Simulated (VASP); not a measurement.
# A VASP study of NiSb (Breithauptite) (PBE + U): structure first, properties next, part 2 of 6

Wanted: the relaxed cell of NiSb (Breithauptite) and its properties. The start is a cell from a database of measured crystal structures.

VASP 6.6.1, plane waves and PAW; the level of theory is named at each step.

Still holding for the runs below: The k-mesh is coarse for a metal. A U on the itinerant d states of such a compound is hard to justify; it moves the bands at the Fermi level.

So far. Step 2 (Full relaxation (PBE + U)): It ends with forces that vanish by symmetry and a pressure of 0.07 GPa. The volume lies -1.6 % from that of the database's start, which holds the thermal and zero-point expansion of its experiment. The relaxed cell has a = 3.897, c = 5.121 Å (conventional setting).

The database entry behind the starting cell differs from later determinations by our own check (c about 0.3 % short), so it need not match the best structure at ambient conditions.

## Step 3: Second relaxation

Level of this step: PBE, DFT+U (Ni d 5.3 eV), spin-polarised from a ferromagnetic start; plane waves and PAW (Sb, Ni) (VASP).

A relaxation keeps the plane waves of the cell it began with, so it is repeated from the new cell, on a basis made for it.

Input file INCAR:

```
SYSTEM = NiSb
PREC = Accurate
ENCUT = 400
EDIFF = 1E-06
NELM = 100
ISMEAR = 0
SIGMA = 0.05
LREAL = .FALSE.
ALGO = Normal
GGA = PE
ISPIN = 2
MAGMOM = 0 0 1 1
LDAU = .TRUE.
LDAUTYPE = 2
LDAUL = -1 2
LDAUU = 0 5.3
LDAUJ = 0 0
LDAUPRINT = 1
LASPH = .TRUE.
LMAXMIX = 4
LORBIT = 11
LWAVE = .FALSE.
LCHARG = .FALSE.
KPAR = 2
IBRION = 2
NSW = 60
ISIF = 3
EDIFFG = -0.01
```

Input file POSCAR:

```
NiSb
1.0
    3.8967648975      0.0000000000      0.0000000000
   -1.9483824488      3.3746973939      0.0000000000
    0.0000000000      0.0000000000      5.1211691527
Sb Ni
2 2
Direct
    0.6666666667      0.3333333333      0.7500000000
    0.3333333333      0.6666666667      0.2500000000
    0.0000000000      0.0000000000      0.5000000000
    0.0000000000      0.0000000000      0.0000000000
```

Input file KPOINTS:

```
Automatic mesh
0
Gamma
8 8 5
0 0 0
```

PAW data sets: Sb and Ni (PBE family, release 64).

Started as:

```console
mpirun -np 2 vasp_std
```

What it wrote:

```text
[... set-up lines as in an earlier step ...]
 entering main loop
       N       E                     dE             d eps       ncg     rms          rms(c)
DAV:   1     0.157277493311E+03    0.15728E+03   -0.10886E+04  2408   0.128E+03
DAV:   2    -0.594086623290E+01   -0.16322E+03   -0.15825E+03  2460   0.282E+02
DAV:   3    -0.139982017428E+02   -0.80573E+01   -0.79167E+01  2760   0.829E+01
DAV:   4    -0.141405415832E+02   -0.14234E+00   -0.14210E+00  2636   0.105E+01
DAV:   5    -0.141444357102E+02   -0.38941E-02   -0.38940E-02  2816   0.178E+00    0.105E+01
DAV:   6    -0.145325543147E+02   -0.38812E+00   -0.41770E+00  2676   0.376E+01    0.637E+00
DAV:   7    -0.141535069401E+02    0.37905E+00   -0.26513E+00  2672   0.345E+01    0.449E+00
DAV:   8    -0.141087911959E+02    0.44716E-01   -0.55786E-01  3084   0.968E+00    0.138E+00
DAV:   9    -0.141183735854E+02   -0.95824E-02   -0.77876E-02  2956   0.469E+00    0.500E-01
DAV:  10    -0.141201857203E+02   -0.18121E-02   -0.95297E-03  3476   0.109E+00    0.220E-01
DAV:  11    -0.141217987561E+02   -0.16130E-02   -0.20737E-03  3384   0.785E-01    0.141E-01
DAV:  12    -0.141220697037E+02   -0.27095E-03   -0.62530E-04  2992   0.314E-01    0.554E-02
DAV:  13    -0.141222100428E+02   -0.14034E-03   -0.21333E-04  3708   0.243E-01    0.363E-02
DAV:  14    -0.141222306114E+02   -0.20569E-04   -0.83599E-05  3140   0.114E-01    0.202E-02
DAV:  15    -0.141222380334E+02   -0.74220E-05   -0.16683E-05  3164   0.620E-02    0.659E-03
DAV:  16    -0.141222393536E+02   -0.13202E-05   -0.35217E-06  1972   0.242E-02    0.334E-03
DAV:  17    -0.141222400226E+02   -0.66905E-06   -0.12065E-06  1380   0.181E-02
   1 F= -.14122240E+02 E0= -.14120489E+02  d E =-.141222E+02  mag=    -0.0023
 curvature:   0.00 expect dE= 0.000E+00 dE for cont linesearch  0.000E+00
 trial: gam= 0.00000 g(F)=  0.264E-47 g(S)=  0.510E-06 ort = 0.000E+00 (trialstep = 0.100E+01)
 search vector abs. value=  0.510E-06
 reached required accuracy - stopping structural energy minimisation
```

The job ended after 1.7 min (2 MPI ranks of AMD EPYC 7R43, shared host; peak memory 0.35 GiB).

OUTCAR, selected parts (step 3):

```text
  LATTYP: Found a hexagonal cell.
 ALAT       =     3.8967648975
 C/A-ratio  =     1.3142104508

 Found     30 irreducible k-points:

   ENCUT  =  400.0 eV  29.40 Ry    5.42 a.u.   6.35  6.35  8.35*2*pi/ulx,y,z

   NELECT =      30.0000    total number of electrons

atom =   3  type =  2  l = 2

 onsite density matrix

spin component  1

  0.8777 -0.0000  0.0000 -0.0502 -0.0000
 -0.0000  0.8676 -0.0000 -0.0000 -0.0502
  0.0000 -0.0000  0.9000 -0.0000  0.0000
 -0.0502 -0.0000 -0.0000  0.8676  0.0000
 -0.0000 -0.0502  0.0000  0.0000  0.8777

spin component  2

  0.8780 -0.0000  0.0000 -0.0499 -0.0000
 -0.0000  0.8680 -0.0000 -0.0000 -0.0499
  0.0000 -0.0000  0.9001 -0.0000  0.0000
 -0.0499 -0.0000 -0.0000  0.8680  0.0000
 -0.0000 -0.0499  0.0000  0.0000  0.8780

 occupancies and eigenvectors

  o =  0.8222  v =  0.6494  0.1868 -0.0000  0.7175  0.1690  0.0000  0.0000  0.0000  0.0000  0.0000      0.0000  0.0000  0.0000  0.0000  0.0000  0.0000  0.0000  0.0000  0.0000  0.0000
  o =  0.8222  v =  0.1690 -0.7175  0.0000  0.1868 -0.6494  0.0000  0.0000  0.0000  0.0000  0.0000      0.0000  0.0000  0.0000  0.0000  0.0000  0.0000  0.0000  0.0000  0.0000  0.0000
  o =  0.8229  v =  0.0000  0.0000  0.0000  0.0000  0.0000  0.6492  0.1868 -0.0000  0.7177  0.1690      0.0000  0.0000  0.0000  0.0000  0.0000  0.0000  0.0000  0.0000  0.0000  0.0000
  o =  0.8229  v =  0.0000  0.0000  0.0000  0.0000  0.0000  0.1690 -0.7177  0.0000  0.1868 -0.6492      0.0000  0.0000  0.0000  0.0000  0.0000  0.0000  0.0000  0.0000  0.0000  0.0000
  o =  0.9000  v =  0.0000 -0.0000 -1.0000 -0.0000  0.0000  0.0000  0.0000  0.0000  0.0000  0.0000      0.0000  0.0000  0.0000  0.0000  0.0000  0.0000  0.0000  0.0000  0.0000  0.0000
  o =  0.9001  v =  0.0000  0.0000  0.0000  0.0000  0.0000  0.0000 -0.0000 -1.0000 -0.0000  0.0000      0.0000  0.0000  0.0000  0.0000  0.0000  0.0000  0.0000  0.0000  0.0000  0.0000
  o =  0.9231  v =  0.7175 -0.1690  0.0000 -0.6494  0.1868  0.0000  0.0000  0.0000  0.0000  0.0000      0.0000  0.0000  0.0000  0.0000  0.0000  0.0000  0.0000  0.0000  0.0000  0.0000
  o =  0.9231  v = -0.1868 -0.6494  0.0000  0.1690  0.7175  0.0000  0.0000  0.0000  0.0000  0.0000      0.0000  0.0000  0.0000  0.0000  0.0000  0.0000  0.0000  0.0000  0.0000  0.0000
  o =  0.9231  v =  0.0000  0.0000  0.0000  0.0000  0.0000  0.7177 -0.1690  0.0000 -0.6492  0.1868      0.0000  0.0000  0.0000  0.0000  0.0000  0.0000  0.0000  0.0000  0.0000  0.0000
  o =  0.9231  v =  0.0000  0.0000  0.0000  0.0000  0.0000 -0.1868 -0.6492  0.0000  0.1690  0.7177      0.0000  0.0000  0.0000  0.0000  0.0000  0.0000  0.0000  0.0000  0.0000  0.0000

atom =   4  type =  2  l = 2

 onsite density matrix

spin component  1

  0.8777  0.0000  0.0000  0.0502 -0.0000
  0.0000  0.8676  0.0000 -0.0000  0.0502
  0.0000  0.0000  0.9000  0.0000  0.0000
  0.0502 -0.0000  0.0000  0.8676 -0.0000
 -0.0000  0.0502  0.0000 -0.0000  0.8777

spin component  2

  0.8780  0.0000  0.0000  0.0499 -0.0000
  0.0000  0.8680  0.0000 -0.0000  0.0499
  0.0000  0.0000  0.9001  0.0000  0.0000
  0.0499 -0.0000  0.0000  0.8680 -0.0000
 -0.0000  0.0499  0.0000 -0.0000  0.8780

 occupancies and eigenvectors

  o =  0.8222  v =  0.6494 -0.1868 -0.0000 -0.7175  0.1690  0.0000  0.0000  0.0000  0.0000  0.0000      0.0000  0.0000  0.0000  0.0000  0.0000  0.0000  0.0000  0.0000  0.0000  0.0000
  o =  0.8222  v =  0.1690  0.7175  0.0000 -0.1868 -0.6494  0.0000  0.0000  0.0000  0.0000  0.0000      0.0000  0.0000  0.0000  0.0000  0.0000  0.0000  0.0000  0.0000  0.0000  0.0000
  o =  0.8229  v =  0.0000  0.0000  0.0000  0.0000  0.0000  0.6492 -0.1868 -0.0000 -0.7177  0.1690      0.0000  0.0000  0.0000  0.0000  0.0000  0.0000  0.0000  0.0000  0.0000  0.0000
  o =  0.8229  v =  0.0000  0.0000  0.0000  0.0000  0.0000  0.1690  0.7177  0.0000 -0.1868 -0.6492      0.0000  0.0000  0.0000  0.0000  0.0000  0.0000  0.0000  0.0000  0.0000  0.0000
  o =  0.9000  v =  0.0000  0.0000 -1.0000  0.0000  0.0000  0.0000  0.0000  0.0000  0.0000  0.0000      0.0000  0.0000  0.0000  0.0000  0.0000  0.0000  0.0000  0.0000  0.0000  0.0000
  o =  0.9001  v =  0.0000  0.0000  0.0000  0.0000  0.0000  0.0000  0.0000 -1.0000  0.0000  0.0000      0.0000  0.0000  0.0000  0.0000  0.0000  0.0000  0.0000  0.0000  0.0000  0.0000
  o =  0.9231  v =  0.7175  0.1690  0.0000  0.6494  0.1868  0.0000  0.0000  0.0000  0.0000  0.0000      0.0000  0.0000  0.0000  0.0000  0.0000  0.0000  0.0000  0.0000  0.0000  0.0000
  o =  0.9231  v = -0.1868  0.6494  0.0000 -0.1690  0.7175  0.0000  0.0000  0.0000  0.0000  0.0000      0.0000  0.0000  0.0000  0.0000  0.0000  0.0000  0.0000  0.0000  0.0000  0.0000
  o =  0.9231  v =  0.0000  0.0000  0.0000  0.0000  0.0000  0.7177  0.1690  0.0000  0.6492  0.1868      0.0000  0.0000  0.0000  0.0000  0.0000  0.0000  0.0000  0.0000  0.0000  0.0000
  o =  0.9231  v =  0.0000  0.0000  0.0000  0.0000  0.0000 -0.1868  0.6492  0.0000 -0.1690  0.7177      0.0000  0.0000  0.0000  0.0000  0.0000  0.0000  0.0000  0.0000  0.0000  0.0000

 E-fermi :   9.9497

 spin component 1
 k-point     1 :       0.0000    0.0000    0.0000
  band No.  band energies     occupation
    ...
      9       7.2063      1.00000
     10       7.2063      1.00000
     11       8.0831      1.00000
     12       8.0831      1.00000
     13       9.3859      1.00000
     14      10.9641      0.00000
     15      10.9641      0.00000
     16      12.4975      0.00000
     17      12.4975      0.00000
     18      13.4630      0.00000
    ...

 k-point     2 :       0.1250    0.0000    0.0000
  band No.  band energies     occupation
    ...
     10       7.2421      1.00000
     11       8.0510      1.00000
     12       8.0837      1.00000
     13       9.3274      1.00000
     14       9.5255      1.00000
     15      10.1825      0.00000
     16      11.8564      0.00000
     17      13.1550      0.00000
     18      13.8606      0.00000
     19      14.8125      0.00000
    ...

 k-point     3 :       0.2500    0.0000    0.0000
  band No.  band energies     occupation
    ...
     11       7.9473      1.00000
     12       7.9892      1.00000
     13       8.0856      1.00000
     14       9.0473      1.00000
     15       9.1092      1.00000
     16      10.9326      0.00000
     17      12.6544      0.00000
     18      13.7838      0.00000
     19      14.2914      0.00000
     20      16.4778      0.00000

 k-point     4 :       0.3750    0.0000    0.0000
  band No.  band energies     occupation
    ...
     11       7.4231      1.00000
     12       7.9377      1.00000
     13       8.0509      1.00000
     14       8.0879      1.00000
     15       8.5409      1.00000
     16       9.9782      0.21036
     17      11.4291      0.00000
     18      13.6458      0.00000
     19      14.0027      0.00000
     20      15.9382      0.00000

  Total       -0.0033785     -0.0033785      0.0044090      0.0000000      0.0000000      0.0000000
  in kB       -0.0803771     -0.0803771      0.1048925      0.0000000      0.0000000      0.0000000
  external PRESSURE =      -0.0186206 kB  Pullay stress =       0.0000000 kB

  energy-cutoff  :      400.00
  volume of cell :       67.35
      direct lattice vectors                 reciprocal lattice vectors
     3.896764898  0.000000000  0.000000000     0.256623129  0.148161432  0.000000000
    -1.948382449  3.374697394  0.000000000     0.000000000  0.296322865  0.000000000
     0.000000000  0.000000000  5.121169153     0.000000000  0.000000000  0.195267911

 POSITION                                       TOTAL-FORCE (eV/Angst)
 -----------------------------------------------------------------------------------
      1.94838      1.12490      3.84088         0.000000     -0.000000      0.000000
     -0.00000      2.24980      1.28029        -0.000000     -0.000000      0.000000
      0.00000      0.00000      2.56058         0.000000      0.000000      0.000000
      0.00000      0.00000      0.00000         0.000000      0.000000      0.000000
 -----------------------------------------------------------------------------------
    total drift:                                0.000000     -0.000000      0.000000

  FREE ENERGIE OF THE ION-ELECTRON SYSTEM (eV)
  ---------------------------------------------------
  free  energy   TOTEN  =       -14.1222400226 eV

  energy  without entropy=      -14.1187376331  energy(sigma->0) =      -14.12048883

 total charge
# of ion       s       p       d       tot
------------------------------------------
    1        1.133   1.212   0.071   2.416
    2        1.133   1.212   0.071   2.416
    3        0.426   0.461   8.747   9.635
    4        0.426   0.461   8.747   9.635
--------------------------------------------------
tot          3.119   3.346  17.637  24.102

 magnetization (x)
# of ion       s       p       d       tot
------------------------------------------
    1       -0.000   0.000   0.000  -0.000
    2       -0.000   0.000   0.000  -0.000
    3       -0.000  -0.000  -0.001  -0.001
    4       -0.000  -0.000  -0.001  -0.001
--------------------------------------------------
tot         -0.000  -0.000  -0.003  -0.003

[... 5 parts as in an earlier step ...]

[... 11 further parts left out ...]
```

CONTCAR:

```
NiSb
   1.00000000000000
     3.8967648975000002    0.0000000000000000    0.0000000000000000
    -1.9483824488000001    3.3746973939000000    0.0000000000000000
     0.0000000000000000    0.0000000000000000    5.1211691527000003
  Sb              Ni
     2     2
Direct
     0.6666666667000030    0.3333333332999970    0.7500000000000000
     0.3333333332999970    0.6666666667000030    0.2500000000000000
     0.0000000000000000    0.0000000000000000    0.5000000000000000
     0.0000000000000000    0.0000000000000000    0.0000000000000000
```

Little changed from the start: no atom moved by 0.005 Å and no cell edge by 0.1 %.

Numbers from this step:

- free energy (TOTEN): -14.12 eV
- Fermi energy: 9.950 eV
- pressure: -0.001862 GPa
- moment of the cell, from the last line of the log: 0 μB
- SCF cycles over all ionic steps: 17

It ends with forces that vanish by symmetry and a pressure of 0.00 GPa. The volume moved by under 0.01 %: the run met its threshold at the first step.

## Step 4: Density, ELF and potential (PBE + U)

The relaxed cell gets a fresh self-consistent run, on a basis set for its own volume, to fix the density and to check the remaining stress.

Edit INCAR of step 3 so:

```diff
@@ -22,7 +22,5 @@
 LWAVE = .FALSE.
-LCHARG = .FALSE.
-KPAR = 2
-IBRION = 2
-NSW = 60
-ISIF = 3
-EDIFFG = -0.01
+LCHARG = .TRUE.
+ISIF = 2
+LELF = .TRUE.
+LVHAR = .TRUE.
```

POSCAR is that of step 3.

KPOINTS is that of step 3.

Started as:

```console
mpirun -np 2 vasp_std
```

What it wrote:

```text
[banner, memory and clock lines left out]
running    2 mpi-ranks, on    1 nodes
 distrk:  each k-point on    2 cores,    1 groups
 distr:  one band on    1 cores,    2 groups

 POSCAR found type information on POSCAR SbNi
 POSCAR found :  2 types and       4 ions
 LDA part: xc-table for (Slater+PW92), standard interpolation
 POSCAR, INCAR and KPOINTS ok, starting setup
 FFT: planning ... GRIDC
 FFT: planning ... GRID_SOFT
 FFT: planning ... GRID
 WAVECAR not read
 entering main loop
       N       E                     dE             d eps       ncg     rms          rms(c)
DAV:   1     0.157277493310E+03    0.15728E+03   -0.10886E+04  2408   0.128E+03
DAV:   2    -0.594086623253E+01   -0.16322E+03   -0.15825E+03  2460   0.282E+02
[... 1 cycle as in an earlier step ...]
DAV:   4    -0.141405415837E+02   -0.14234E+00   -0.14210E+00  2636   0.105E+01
DAV:   5    -0.141444357099E+02   -0.38941E-02   -0.38940E-02  2816   0.178E+00    0.105E+01
DAV:   6    -0.145325543151E+02   -0.38812E+00   -0.41770E+00  2676   0.376E+01    0.637E+00
DAV:   7    -0.141535069399E+02    0.37905E+00   -0.26513E+00  2672   0.345E+01    0.449E+00
DAV:   8    -0.141087911958E+02    0.44716E-01   -0.55786E-01  3084   0.968E+00    0.138E+00
DAV:   9    -0.141183735850E+02   -0.95824E-02   -0.77876E-02  2956   0.469E+00    0.500E-01
[... 1 cycle as in an earlier step ...]
DAV:  11    -0.141217987568E+02   -0.16130E-02   -0.20737E-03  3384   0.785E-01    0.141E-01
DAV:  12    -0.141220697056E+02   -0.27095E-03   -0.62530E-04  2992   0.314E-01    0.554E-02
DAV:  13    -0.141222100441E+02   -0.14034E-03   -0.21333E-04  3708   0.243E-01    0.363E-02
DAV:  14    -0.141222306108E+02   -0.20567E-04   -0.83599E-05  3140   0.114E-01    0.202E-02
DAV:  15    -0.141222380335E+02   -0.74227E-05   -0.16683E-05  3164   0.620E-02    0.659E-03
DAV:  16    -0.141222393536E+02   -0.13201E-05   -0.35217E-06  1972   0.242E-02    0.334E-03
DAV:  17    -0.141222400221E+02   -0.66846E-06   -0.12065E-06  1380   0.181E-02
   1 F= -.14122240E+02 E0= -.14120489E+02  d E =-.350239E-02  mag=    -0.0023
```

The job ended after 1.9 min (2 MPI ranks; peak memory 0.26 GiB).

Parts of OUTCAR (step 4):

```text
 Found     30 irreducible k-points:

   NELECT =      30.0000    total number of electrons

atom =   3  type =  2  l = 2

 onsite density matrix

spin component  1

spin component  2

 occupancies and eigenvectors

atom =   4  type =  2  l = 2

 onsite density matrix

spin component  1

spin component  2

 occupancies and eigenvectors

 E-fermi :   9.9497

  Total       -0.0033785     -0.0033785      0.0044091      0.0000000      0.0000000      0.0000000
  in kB       -0.0803762     -0.0803762      0.1048935      0.0000000      0.0000000      0.0000000
  external PRESSURE =      -0.0186196 kB  Pullay stress =       0.0000000 kB

 POSITION                                       TOTAL-FORCE (eV/Angst)
 -----------------------------------------------------------------------------------
      1.94838      1.12490      3.84088        -0.000000      0.000000      0.000000
     -0.00000      2.24980      1.28029         0.000000     -0.000000      0.000000
      0.00000      0.00000      2.56058         0.000000      0.000000      0.000000
      0.00000      0.00000      0.00000         0.000000      0.000000      0.000000
 -----------------------------------------------------------------------------------
    total drift:                                0.000000     -0.000000      0.000000

  FREE ENERGIE OF THE ION-ELECTRON SYSTEM (eV)
  ---------------------------------------------------
  free  energy   TOTEN  =       -14.1222400221 eV

  energy  without entropy=      -14.1187376326  energy(sigma->0) =      -14.12048883

[... 30 parts as in an earlier step ...]
```

With spin, VASP writes an ELF for each channel.

This step gave:

| Quantity | Value |
| --- | --- |
| SCF cycles | 17 |

Valence electrons inside each PAW sphere by angular momentum. Sphere charges, by row:

```tsv
atom	s (e)	p (e)	d (e)	tot (e)
Sb1	1.133	1.212	0.071	2.416
Sb2	1.133	1.212	0.071	2.416
Ni3	0.426	0.461	8.747	9.635
Ni4	0.426	0.461	8.747	9.635
```

Valence density in the ac plane at fractional y = 0.000, with atoms of Ni within 0.2 Å of it. It is the smooth field of the valence electrons, not physical close to the nuclei.

Ten steps, logarithmic in the rise over the least value, from '_' (0 e/Å³) to '@' (13 e/Å³), each cell a mean:
```
@@%%**::..__________..--##%%
##**==::..__________..::++##
==--::..____________....::--
......______......______....
......______......______....
--::....______________..::::
**++--....__________..::==++
@@%%++::..__________..--**%%
@@@@**--..__________..==##@@
@@%%**::..__________..--##%%
##**==::..__________..::++##
==--::..____________....::--
......______......______....
......______......______....
--::....______________..::::
**++--....__________..::==++
@@%%++::..__________..--**%%
@@@@**--..__________..==##@@
```
Columns run along a (3.9 Å), rows up along c (5.1 Å). Atoms in or near the plane, at fractional coordinates: Ni at (0.00, 0.50), Ni at (0.00, 0.00).

Electrostatic potential energy in the ac plane at fractional y = 0.000, with atoms of Ni within 0.2 Å of it. With pseudopotentials it is smooth inside the atoms' cores, unlike the true potential.

Ten even steps from '0' (-89 eV) to '9' (1 eV), each cell a mean:
```
02699999999851
45899999999975
88999999999998
99999999999999
99999999999999
99999999999999
67899999999986
13799999999852
01589999999840
02699999999851
45899999999975
88999999999998
99999999999999
99999999999999
99999999999999
67899999999986
13799999999852
01589999999840
```
Columns run along a (3.9 Å; values clipped at the 3rd and 97th percentile), rows up along c (5.1 Å). Atoms in or near the plane, at fractional coordinates: Ni at (0.00, 0.50), Ni at (0.00, 0.00).

ELF of up spins in the ac plane at fractional y = 0.000, with atoms of Ni within 0.2 Å of it. It is the smooth field of the valence electrons, not physical close to the nuclei.

Ten even steps from '_' (0.00) to '@' (0.64), each cell a mean:
```
____..----++++++++==--::____
__..::--==**######**==--::__
::----==**%%@@@@%%%%++----::
----==++##@@@@@@@@@@##++----
----==**%%@@@@@@@@@@##++----
------==##%%@@@@@@%%**==----
....::--++##%%%%##**==--::..
____..----++******++----..__
____..----==++++++==--::____
____..----++++++++==--::____
__..::--==**######**==--::__
::----==**%%@@@@%%%%++----::
----==++##@@@@@@@@@@##++----
----==**%%@@@@@@@@@@##++----
------==##%%@@@@@@%%**==----
....::--++##%%%%##**==--::..
____..----++******++----..__
____..----==++++++==--::____
```
Columns run along a (3.9 Å), rows up along c (5.1 Å). Atoms in or near the plane, at fractional coordinates: Ni at (0.00, 0.50), Ni at (0.00, 0.00).

In this run the pressure is 0.00 GPa, small enough to go on.

[end of part 2 of 6]

[Lines on the potential files, build, host, timing and source positions are cut from VASP's logs without a mark.]

[Logs are printed without paths, hosts, clocks, repeated set-up lines and the standing remarks that a program may print on its own settings, such as how far it seeks lower states.]

[Hosts, paths, dates, database ids (printed as entryN), source tags and the programs' standing remarks are cut or masked in the printed files.]

[A measured line is paired with the nearest computed mode of its activity, which favours agreement.]

[In band tables of VASP the shares of atoms and orbitals are scaled to a sum of 1 inside the atoms' spheres.]
